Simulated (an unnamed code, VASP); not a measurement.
# Cross-check of HC6 (zigzag C ribbon N=6 H edges) between VASP and the unnamed code, part 2 of 2

Wanted: the spread between two codes on one cell, functional and k mesh. Of the first pair: The structure shown is the start of the unnamed-code relaxation below; VASP solves that cell, so the two are compared at the walk's first step.

VASP 6.6.1 and the unnamed code.

So far: Set-up; the unnamed code: relaxation, PBE.

**3. VASP: single point, PBE, start cell, pair 1**

Level of this step: PBE, spin-polarised from an antiferromagnetic start; plane waves and PAW (H, C) (VASP).

The same cell, functional, mesh and smearing now go to VASP, with its own data sets.

Lines of VASP's logs that name or quote its potential files are left out.

Contents of INCAR:

```
SYSTEM = HC6
PREC = Accurate
ENCUT = 520
EDIFF = 1E-06
NELM = 200
ISMEAR = -1
SIGMA = 0.05
LREAL = .FALSE.
ALGO = Normal
GGA = PE
NBANDS = 46
ISPIN = 2
MAGMOM = -0 0 0.05 -0.01 0.01 -0.01 0.01 -0.05 -0.02 0.03 -0.01 0.01 -0.03 0.02
LORBIT = 11
LWAVE = .FALSE.
LCHARG = .FALSE.
ISIF = 2
LASPH = .TRUE.
GGA_COMPAT = .FALSE.
KPAR = 4
```

Contents of POSCAR:

```
HC6
1.0
   20.5000000000      0.0000000000      0.0000000000
    0.0000000000      7.0000000000      0.0000000000
    0.0000000000      0.0000000000      2.4595120000
H C
2 12
Direct
    0.1707317073      0.5000000000      0.0000000000
    0.8292682927      0.5000000000      0.0000000000
    0.2229268293      0.5000000000      0.0000000000
    0.3614634146      0.5000000000      0.0000000000
    0.4307317073      0.5000000000      0.0000000000
    0.5692682927      0.5000000000      0.0000000000
    0.6385365854      0.5000000000      0.0000000000
    0.7770731707      0.5000000000      0.0000000000
    0.2575609756      0.5000000000      0.5000000000
    0.3268292683      0.5000000000      0.5000000000
    0.4653658537      0.5000000000      0.5000000000
    0.5346341463      0.5000000000      0.5000000000
    0.6731707317      0.5000000000      0.5000000000
    0.7424390244      0.5000000000      0.5000000000
```

Contents of KPOINTS:

```
Automatic mesh
0
Gamma
1 1 33
0 0 0
```

PAW data sets: H and C (PBE family, release 64).

On the command line:

```sh
$ mpirun -np 4 vasp_std
```

Numbers of over 12 decimals in the logs are rounded to 6 here.

The log of the run:

```text
[banner, memory and clock lines left out]
running    4 mpi-ranks, on    1 nodes
 distrk:  each k-point on    1 cores,    4 groups
 distr:  one band on    1 cores,    1 groups

 POSCAR found type information on POSCAR H C
 POSCAR found :  2 types and      14 ions
 LDA part: xc-table for (Slater+PW92), standard interpolation
 POSCAR, INCAR and KPOINTS ok, starting setup
 FFT: planning ... GRIDC
 FFT: planning ... GRID_SOFT
 FFT: planning ... GRID
 WAVECAR not read
 entering main loop
       N       E                     dE             d eps       ncg     rms          rms(c)
DAV:   1     0.332920863099E+03    0.33292E+03   -0.19854E+04  3128   0.864E+02
DAV:   2    -0.794285106605E+02   -0.41235E+03   -0.38341E+03  4492   0.212E+02
DAV:   3    -0.124909575908E+03   -0.45481E+02   -0.44998E+02  4048   0.722E+01
DAV:   4    -0.126020519671E+03   -0.11109E+01   -0.11074E+01  4248   0.138E+01
DAV:   5    -0.126051125544E+03   -0.30606E-01   -0.30577E-01  4464   0.212E+00    0.164E+01
DAV:   6    -0.119452644283E+03    0.65985E+01   -0.58908E+00  4066   0.829E+00    0.949E+00
DAV:   7    -0.116998851875E+03    0.24538E+01   -0.70501E+00  4036   0.904E+00    0.276E+00
DAV:   8    -0.116882301069E+03    0.11655E+00   -0.32298E-01  3648   0.205E+00    0.918E-01
DAV:   9    -0.116917721820E+03   -0.35421E-01   -0.29177E-02  3562   0.770E-01    0.328E-01
DAV:  10    -0.116921683733E+03   -0.39619E-02   -0.44665E-03  3942   0.311E-01    0.240E-01
DAV:  11    -0.116929794849E+03   -0.81111E-02   -0.58635E-03  3444   0.299E-01    0.162E-01
DAV:  12    -0.116936886025E+03   -0.70912E-02   -0.10352E-02  3284   0.351E-01    0.885E-02
DAV:  13    -0.116959892264E+03   -0.23006E-01   -0.32324E-03  3330   0.180E-01    0.526E-02
DAV:  14    -0.116966853871E+03   -0.69616E-02   -0.63720E-04  3728   0.970E-02    0.317E-02
DAV:  15    -0.116972093714E+03   -0.52398E-02   -0.41603E-04  3402   0.747E-02    0.192E-02
DAV:  16    -0.116973831258E+03   -0.17375E-02   -0.13473E-04  3606   0.387E-02    0.114E-02
DAV:  17    -0.116974699627E+03   -0.86837E-03   -0.75620E-05  3708   0.257E-02    0.599E-03
DAV:  18    -0.116974958449E+03   -0.25882E-03   -0.19436E-05  3544   0.136E-02    0.355E-03
DAV:  19    -0.116975058946E+03   -0.10050E-03   -0.82363E-06  3468   0.979E-03    0.176E-03
DAV:  20    -0.116975088121E+03   -0.29175E-04   -0.20342E-06  3110   0.533E-03    0.101E-03
DAV:  21    -0.116975096960E+03   -0.88387E-05   -0.32299E-07  2934   0.229E-03    0.635E-04
DAV:  22    -0.116975102659E+03   -0.56985E-05   -0.27994E-07  2932   0.166E-03    0.361E-04
DAV:  23    -0.116975104750E+03   -0.20913E-05   -0.11529E-07  2844   0.102E-03    0.237E-04
DAV:  24    -0.116975105656E+03   -0.90616E-06   -0.76194E-08  2698   0.659E-04
   1 F= -.11697511E+03 E0= -.11697469E+03  d E =-.824920E-03  mag=     0.0000
```

OUTCAR, selected parts (step 3):

```text
ion  position               nearest neighbor table
   1  0.171  0.500  0.000-   3 1.07
   2  0.829  0.500  0.000-   8 1.07
   3  0.223  0.500  0.000-   1 1.07   9 1.42   9 1.42
   4  0.361  0.500  0.000-  10 1.42  10 1.42   5 1.42
   5  0.431  0.500  0.000-  11 1.42  11 1.42   4 1.42
   6  0.569  0.500  0.000-  12 1.42  12 1.42   7 1.42
   7  0.639  0.500  0.000-  13 1.42  13 1.42   6 1.42
   8  0.777  0.500  0.000-   2 1.07  14 1.42  14 1.42
   9  0.258  0.500  0.500-   3 1.42   3 1.42  10 1.42
  10  0.327  0.500  0.500-   4 1.42   4 1.42   9 1.42
  11  0.465  0.500  0.500-   5 1.42   5 1.42  12 1.42
  12  0.535  0.500  0.500-   6 1.42   6 1.42  11 1.42
  13  0.673  0.500  0.500-   7 1.42   7 1.42  14 1.42
  14  0.742  0.500  0.500-   8 1.42   8 1.42  13 1.42

  LATTYP: Found a simple orthorhombic cell.
 ALAT       =     2.4595120000
 B/A-ratio  =     2.8460930461
 C/A-ratio  =     8.3349867779

 Subroutine GETGRP returns: Found  8 space group operations
 (whereof  8 operations were pure point group operations)

The static configuration has the point symmetry D_2h.

 Found     17 irreducible k-points:

   k-points           NKPTS =     17   k-points in BZ     NKDIM =     17   number of bands    NBANDS=     46

   dimension x,y,z NGX =   160 NGY =   54 NGZ =   18
   dimension x,y,z NGXF=   320 NGYF=  108 NGZF=   36

   ENCUT  =  520.0 eV  38.22 Ry    6.18 a.u.  38.12 13.02  4.57*2*pi/ulx,y,z

   NELECT =      50.0000    total number of electrons

 k-points in reciprocal lattice and weights: Automatic mesh
   0.00000000  0.00000000  0.00000000       0.030
   0.00000000  0.00000000  0.03030303       0.061
   0.00000000  0.00000000  0.06060606       0.061
   0.00000000  0.00000000  0.09090909       0.061
   0.00000000  0.00000000  0.12121212       0.061
   0.00000000  0.00000000  0.15151515       0.061
   0.00000000  0.00000000  0.18181818       0.061
   0.00000000  0.00000000  0.21212121       0.061
   0.00000000  0.00000000  0.24242424       0.061
[...]
0.00000000  0.00000000  0.45454545       0.061
   0.00000000  0.00000000  0.48484848       0.061

 average (electrostatic) potential at core
       1 -39.9603       2 -39.9603       3 -56.3356       4 -56.6204       5 -56.6210
       6 -56.6210       7 -56.6204       8 -56.3356       9 -56.5903      10 -56.5858
      11 -56.6282      12 -56.6282      13 -56.5858      14 -56.5903

 E-fermi :  -1.2679

 spin component 1
 k-point     1 :       0.0000    0.0000    0.0000
  band No.  band energies     occupation
    ...
     21      -5.1618      1.00000
     22      -4.9236      1.00000
     23      -4.6030      1.00000
     24      -4.4046      1.00000
     25      -4.0549      1.00000
     26       0.9739      0.00000
     27       1.5167      0.00000
     28       1.8335      0.00000
     29       1.9627      0.00000
     30       2.2557      0.00000
    ...

 k-point     2 :       0.0000    0.0000    0.0303
  band No.  band energies     occupation
    ...
     21      -5.1428      1.00000
     22      -5.0008      1.00000
     23      -4.6214      1.00000
     24      -4.4713      1.00000
     25      -4.0354      1.00000
     26       0.9703      0.00000
     27       1.5374      0.00000
     28       1.8551      0.00000
     29       1.9839      0.00000
     30       2.2542      0.00000
    ...

 k-point     3 :       0.0000    0.0000    0.0606
  band No.  band energies     occupation
    ...
     21      -5.2143      1.00000
     22      -5.0860      1.00000
     23      -4.6868      1.00000
     24      -4.6634      1.00000
     25      -3.9770      1.00000
     26       0.9582      0.00000
     27       1.5991      0.00000
     28       1.9200      0.00000
     29       2.0475      0.00000
     30       2.2479      0.00000
    ...

 k-point     4 :       0.0000    0.0000    0.0909
  band No.  band energies     occupation
    ...
     21      -5.5319      1.00000
     22      -4.9918      1.00000
     23      -4.9580      1.00000
     24      -4.8074      1.00000
     25      -3.8798      1.00000
     26       0.9338      0.00000
     27       1.7018      0.00000
     28       2.0282      0.00000
     29       2.1530      0.00000
     30       2.2315      0.00000
    ...

 k-point     5 :       0.0000    0.0000    0.1212
  band No.  band energies     occupation
    ...
     21      -5.7798      1.00000
     22      -5.3072      1.00000
     23      -4.9839      1.00000
     24      -4.8606      1.00000
     25      -3.7444      1.00000
     26       0.8907      0.00000
     27       1.8447      0.00000
     28       2.1799      0.00000
     29       2.1962      0.00000
     30       2.2996      0.00000
    ...

 k-point     6 :       0.0000    0.0000    0.1515
  band No.  band energies     occupation
    ...
     21      -5.8869      1.00000
     22      -5.6086      1.00000
     23      -5.2124      1.00000
     24      -4.6934      1.00000
     25      -3.5711      1.00000
     26       0.8203      0.00000
     27       2.0275      0.00000
     28       2.1304      0.00000
     29       2.3753      0.00000
     30       2.4863      0.00000
    ...

  Total        4.2534701      0.1922965      0.8477756      0.0000000     -0.0000000      0.0000000
  in kB       19.3087040      0.8729334      3.8484928      0.0000000     -0.0000000      0.0000000
  external PRESSURE =       8.0100434 kB  Pullay stress =       0.0000000 kB

  energy-cutoff  :      520.00
  volume of cell :      352.94
      direct lattice vectors                 reciprocal lattice vectors
    20.500000000  0.000000000  0.000000000     0.048780488  0.000000000  0.000000000
     0.000000000  7.000000000  0.000000000     0.000000000  0.142857143  0.000000000
     0.000000000  0.000000000  2.459512000     0.000000000  0.000000000  0.406584721

 POSITION                                       TOTAL-FORCE (eV/Angst)
 -----------------------------------------------------------------------------------
      3.50000      3.50000      0.00000        -0.724696     -0.000000      0.000000
     17.00000      3.50000      0.00000         0.724696     -0.000000      0.000000
      4.57000      3.50000      0.00000         1.593702      0.000000     -0.000000
      7.41000      3.50000      0.00000        -0.300552     -0.000000     -0.000000
      8.83000      3.50000      0.00000         0.234041     -0.000000      0.000000
     11.67000      3.50000      0.00000        -0.234041     -0.000000     -0.000000
     13.09000      3.50000      0.00000         0.300552     -0.000000      0.000000
     15.93000      3.50000      0.00000        -1.593702     -0.000000      0.000000
      5.28000      3.50000      1.22976        -1.559163      0.000000      0.000000
      6.70000      3.50000      1.22976         0.581183      0.000000      0.000000
      9.54000      3.50000      1.22976        -0.192645     -0.000000      0.000000
     10.96000      3.50000      1.22976         0.192645     -0.000000     -0.000000
     13.80000      3.50000      1.22976        -0.581183     -0.000000     -0.000000
     15.22000      3.50000      1.22976         1.559163      0.000000     -0.000000
 -----------------------------------------------------------------------------------
    total drift:                                0.000000      0.000000     -0.000000

  FREE ENERGIE OF THE ION-ELECTRON SYSTEM (eV)
  ---------------------------------------------------
  free  energy   TOTEN  =      -116.9751056561 eV

  energy  without entropy=     -116.9742807362  energy(sigma->0) =     -116.97469320

 total charge
# of ion       s       p       d       tot
------------------------------------------
    1        0.662   0.051   0.000   0.712
    2        0.662   0.051   0.000   0.712
    3        0.866   1.759   0.000   2.625
    4        0.865   1.793   0.000   2.658
    5        0.865   1.795   0.000   2.660
    6        0.865   1.795   0.000   2.660
    7        0.865   1.793   0.000   2.658
    8        0.866   1.759   0.000   2.625
    9        0.864   1.782   0.000   2.646
   10        0.865   1.796   0.000   2.661
   11        0.865   1.794   0.000   2.659
   12        0.865   1.794   0.000   2.659
   13        0.865   1.796   0.000   2.661
   14        0.864   1.782   0.000   2.646
--------------------------------------------------
tot         11.702  21.539   0.000  33.242

 magnetization (x)
# of ion       s       p       d       tot
------------------------------------------
    1       -0.005   0.002   0.000  -0.002
    2        0.005  -0.002   0.000   0.002
    3        0.008   0.139   0.000   0.147
    4       -0.002  -0.018   0.000  -0.020
    5        0.001   0.018   0.000   0.019
    6       -0.001  -0.018   0.000  -0.019
    7        0.002   0.018   0.000   0.020
    8       -0.008  -0.139   0.000  -0.147
    9       -0.004  -0.034   0.000  -0.038
   10        0.003   0.041   0.000   0.043
   11       -0.001  -0.013   0.000  -0.015
   12        0.001   0.013   0.000   0.015
   13       -0.003  -0.041   0.000  -0.043
   14        0.004   0.034   0.000   0.038
--------------------------------------------------
tot          0.000   0.000   0.000   0.000

[... 1 further part left out ...]
```

The gap is read on the k-mesh alone, so it is an upper bound where the band edges lie off the mesh.

**4. Side by side**

Known differences besides the potentials themselves: VASP starts from the moments at which the unnamed code ended; the cutoff is 420 eV in the unnamed code and 520 eV in VASP. Total energies have different zeros and are not compared.

Forces on 7 of the 14 atoms, those with the largest forces and the largest differences (eV/Å; atoms numbered as in POSCAR):

```
atom       unnamed x, y, z          VASP x, y, z
  H1  -0.709, 0.000, 0.000  -0.725, 0.000, 0.000
  H2   0.709, 0.000, 0.000   0.725, 0.000, 0.000
  C3   1.625, 0.000, 0.000   1.594, 0.000, 0.000
  C8  -1.625, 0.000, 0.000  -1.594, 0.000, 0.000
  C9  -1.563, 0.000, 0.000  -1.559, 0.000, 0.000
 C13  -0.582, 0.000, 0.000  -0.581, 0.000, 0.000
 C14   1.563, 0.000, 0.000   1.559, 0.000, 0.000
```

The forces differ by 7.6 meV/Å r.m.s., which is 1.4 % of the r.m.s. force of 0.535 eV/Å (both taken over all components). Moments aren't recorded for both runs of this pair, so they may hold unlike magnetic states.

**5. The unnamed code: relaxation, PBE**

This run makes the geometry at which the two programs are then compared. The cell compared in this pair holds 353.57 Å³, against 352.94 Å³ for the pair before.

The structure compared here is the end of the unnamed-code relaxation.

This is the run of step 2 again, met here at its other cell.

**6. VASP: single point, PBE, cell relaxed in part, pair 2**

The same cell, functional, mesh and smearing now go to VASP, with its own data sets.

Changes to INCAR since step 3:

```diff
@@ -2,3 +2,3 @@
 PREC = Accurate
-ENCUT = 520
+ENCUT = 600
 EDIFF = 1E-06
```

Contents of POSCAR:

```
HC6
1.0
   20.5000000000      0.0000000000      0.0000000000
    0.0000000000      7.0000000000      0.0000000000
    0.0000000000      0.0000000000      2.4639059866
H C
2 12
Direct
    0.1693324298      0.5000000000      0.0000000000
    0.8306675919      0.5000000000      0.0000000000
    0.2226041566      0.5000000000      0.0000000000
    0.3607137212      0.5000000000      0.0000000000
    0.4305264752      0.5000000000      0.0000000000
    0.5694735464      0.5000000000      0.0000000000
    0.6392863004      0.5000000000      0.0000000000
    0.7773958652      0.5000000000      0.0000000000
    0.2558515782      0.5000000000      0.5000000000
    0.3262347522      0.5000000000      0.5000000000
    0.4651356676      0.5000000000      0.5000000000
    0.5348643542      0.5000000000      0.5000000000
    0.6737652696      0.5000000000      0.5000000000
    0.7441484436      0.5000000000      0.5000000000
```

KPOINTS is that of step 3.

On the command line:

```sh
$ mpirun -np 4 vasp_std
```

The log of the run:

```text
[... set-up lines as in an earlier step ...]
 entering main loop
       N       E                     dE             d eps       ncg     rms          rms(c)
DAV:   1     0.357362291870E+03    0.35736E+03   -0.21322E+04  3128   0.966E+02
DAV:   2    -0.742817602439E+02   -0.43164E+03   -0.40156E+03  4538   0.219E+02
DAV:   3    -0.124629956121E+03   -0.50348E+02   -0.49858E+02  3978   0.759E+01
DAV:   4    -0.125922270339E+03   -0.12923E+01   -0.12881E+01  4288   0.148E+01
[...]
DAV:  22    -0.117068439184E+03   -0.48472E-05   -0.23392E-07  2938   0.158E-03    0.342E-04
DAV:  23    -0.117068441218E+03   -0.20342E-05   -0.11003E-07  2798   0.990E-04    0.227E-04
DAV:  24    -0.117068442097E+03   -0.87967E-06   -0.91619E-08  2758   0.666E-04
   1 F= -.11706844E+03 E0= -.11706787E+03  d E =-.115011E-02  mag=    -0.0000
```

From OUTCAR (step 6):

```text
  Total        0.0744728      0.0583076      0.1003749      0.0000000     -0.0000000      0.0000000
  in kB        0.3374678      0.2642162      0.4548410      0.0000000     -0.0000000      0.0000000
  external PRESSURE =       0.3521750 kB  Pullay stress =       0.0000000 kB

 POSITION                                       TOTAL-FORCE (eV/Angst)
 -----------------------------------------------------------------------------------
      3.47131      3.50000      0.00000        -0.015264      0.000000      0.000000
     17.02869      3.50000      0.00000         0.015264      0.000000      0.000000
      4.56339      3.50000      0.00000        -0.025001     -0.000000      0.000000
      7.39463      3.50000      0.00000         0.000225      0.000000      0.000000
      8.82579      3.50000      0.00000        -0.001496      0.000000      0.000000
     11.67421      3.50000      0.00000         0.001496      0.000000     -0.000000
     13.10537      3.50000      0.00000        -0.000225     -0.000000      0.000000
     15.93662      3.50000      0.00000         0.025001      0.000000      0.000000
      5.24496      3.50000      1.23195         0.006055      0.000000      0.000000
      6.68781      3.50000      1.23195        -0.004580      0.000000      0.000000
      9.53528      3.50000      1.23195         0.000858     -0.000000     -0.000000
     10.96472      3.50000      1.23195        -0.000858     -0.000000      0.000000
     13.81219      3.50000      1.23195         0.004580      0.000000      0.000000
     15.25504      3.50000      1.23195        -0.006055      0.000000      0.000000
 -----------------------------------------------------------------------------------
    total drift:                               -0.000719      0.000000     -0.000000

  FREE ENERGIE OF THE ION-ELECTRON SYSTEM (eV)
  ---------------------------------------------------
  free  energy   TOTEN  =      -117.0684420974 eV

  energy  without entropy=     -117.0672919918  energy(sigma->0) =     -117.06786704

 magnetization (x)
# of ion       s       p       d       tot
------------------------------------------
    1       -0.004   0.002   0.000  -0.002
    2        0.004  -0.002   0.000   0.002
    3        0.008   0.134   0.000   0.142
    4       -0.002  -0.017   0.000  -0.019
    5        0.001   0.018   0.000   0.019
    6       -0.001  -0.018   0.000  -0.019
    7        0.002   0.017   0.000   0.019
    8       -0.008  -0.134   0.000  -0.142
    9       -0.004  -0.033   0.000  -0.037
   10        0.003   0.041   0.000   0.044
   11       -0.001  -0.013   0.000  -0.014
   12        0.001   0.013   0.000   0.014
   13       -0.003  -0.041   0.000  -0.044
   14        0.004   0.033   0.000   0.037
--------------------------------------------------
tot          0.000   0.000   0.000   0.000

[... 1 part as in an earlier step ...]

[... 2 further parts left out ...]
[key lines of the parts left out:]
E-fermi :  -1.3164
```

**7. Side by side**

What differs besides the data sets and the points named for the pairs above, as far as they apply: the cutoff is 420 eV in the unnamed code and 600 eV in VASP; the unnamed code's pressure holds a Pulay correction, VASP's none; site moments are counted in spheres of each program's own size. Total energies have different zeros and are not compared.

Both answers:

```
         quantity  unnamed  VASP  difference
   pressure (GPa)    0.03   0.04        0.00
moment on C3 (μB)    0.05   0.14       -0.09
moment on C8 (μB)   -0.05  -0.14       +0.09
```

The largest component of a force difference here is 27 meV/Å.

**8. What came out**

| Property | Result |
| --- | --- |
| r.m.s. force difference (single point, PBE, start cell, pair 1) | 1.4 % of the r.m.s. force |
| difference in moment on C3 (single point, PBE, cell relaxed in part, pair 2) | -0.088 μB |
| r.m.s. force difference (single point, PBE, cell relaxed in part, pair 2) | 6.8 meV/Å |

The r.m.s. force difference is 6.8 meV/Å (single point, PBE, cell relaxed in part, pair 2), within the 12 meV/Å picked in this series as the mark of a large difference. Such differences can come from data sets, numerical settings and the points named under the comparisons, not from the functional's error against experiment.

[Lines on the potential files, build, host, timing and source positions are cut from VASP's logs without a mark.]

[Logs are printed without paths, hosts, clocks, repeated set-up lines and the standing remarks that a program may print on its own settings, such as how far it seeks lower states.]

[Hosts, paths, dates, database ids (printed as entryN), source tags and the programs' standing remarks are cut or masked in the printed files.]

[VASP runs that did not converge can be left out without a line of their own.]
